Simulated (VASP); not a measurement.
Level of theory: PBE GGA, VASP's PBE PAW potentials (set 64) (plane waves; VASP).

Input for VASP

### INCAR
```
SYSTEM = Li3N
PREC = Accurate; ENCUT = 400; LREAL = .FALSE.
LASPH = .TRUE.
EDIFF = 1E-6; NELM = 100; ALGO = Normal
ISMEAR = 0; SIGMA = 0.01
GGA = PE
ISIF = 2
LWAVE = .FALSE.; LCHARG = .FALSE.
```

File KPOINTS:
```
Automatic mesh
0
Gamma
6 6 5
0 0 0
```

POSCAR:
```
Li3N
1
    3.5010990000     0.0000000000     0.0000000000
   -1.7505500000     3.0320410000     0.0000000000
    0.0000000000     0.0000000000     3.7386380000
Li N
3 1
Direct
  0.0000000000   0.0000000000   0.5000000000
  0.3333330000   0.6666670000   0.0000000000
  0.6666670000   0.3333330000   0.0000000000
  0.0000000000   0.0000000000   0.0000000000
```

POTCAR, in this order: Li_sv N (PBE.64 set). Program: vasp_std.

Question: Estimate the energy per atom (σ→0).

Answer: 
- energy per atom (σ→0): -3.879 eV/atom

**OSZICAR**
```
...
DAV:   8    -0.155264839128E+02    0.68921E-01   -0.32685E-01   537   0.457E+00    0.108E+00
DAV:   9    -0.155164997220E+02    0.99842E-02   -0.56804E-02   538   0.144E+00    0.345E-01
DAV:  10    -0.155175329952E+02   -0.10333E-02   -0.45788E-03   542   0.400E-01    0.948E-02
DAV:  11    -0.155172707446E+02    0.26225E-03   -0.21281E-03   584   0.215E-01    0.257E-02
DAV:  12    -0.155172685158E+02    0.22288E-05   -0.14054E-04   558   0.799E-02    0.167E-02
DAV:  13    -0.155172686890E+02   -0.17316E-06   -0.18591E-05   556   0.305E-02    0.155E-03
DAV:  14    -0.155172682640E+02    0.42495E-06   -0.10035E-06   416   0.801E-03
   1 F= -.15517268E+02 E0= -.15517268E+02  d E =-.504671E-42
```

The structure comes from a computed database's Li3N entry; how it stands against other phases isn't given here. The 400 eV cutoff is low for Li_sv, which treats lithium's 1s electrons as valence, so the total energy is not converged with cutoff. The cell was not relaxed at this level, and its lattice vectors are the database entry's scaled by 0.98, so its volume is 5.9 % smaller than the entry's.
